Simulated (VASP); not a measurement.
The cell holds one SnTe (rock salt) (100) slab, with vacuum along c, ions free to move until forces fall under 0.03 eV/Å, no reconstruction beyond this cell, dipole correction on. Ionisation potential and electron affinity count from the cell's own band edges, surface states included. These edges are read on the k-mesh alone, without spin–orbit coupling.

Data:

```xyz
8
Lattice="4.5043 0.0000 0.0000 0.0000 4.5043 0.0000 0.0000 0.0000 27.8591" Properties=species:S:1:pos:R:3 pbc="T T T"
Sn     0.0000     2.2522     9.3255
Sn     2.2522     0.0000    12.1166
Sn     0.0000     2.2522    15.7426
Sn     2.2522     0.0000    18.5336
Te     0.0000     2.2522    12.2721
Te     2.2522     0.0000     9.1431
Te     0.0000     2.2522    18.7160
Te     2.2522     0.0000    15.5870
```

All values below come from r2SCAN meta-GGA, VASP's PBE PAW potentials (set 64) (plane waves; VASP 6.6.1). Settings: 400 eV cut-off, 5×5×1 Γ-centred mesh, Gaussian smearing of 0.050 eV, potentials Sn_d Te.

```json
{
 "surface_energy": "0.17 J/m²",
 "ionisation_potential": "4.24 eV",
 "electron_affinity": "3.39 eV"
}
```

The cell is a thin slab with vacuum, built from SnTe (rock salt, which distorts at low temperature): (100) face. It is only four atomic layers thick, and its surface energy is rough. The relaxed slab keeps its square symmetry, with no in-plane shifts of the atoms, so the in-plane polar distortion known from thin SnTe films is left out. The 5×5 Γ-centred mesh misses the zone-edge point X̄, onto which the bulk's band edges at L fold. So at this level the ionisation potential is an upper bound and the electron affinity a lower one, and their difference isn't the slab's converged gap.
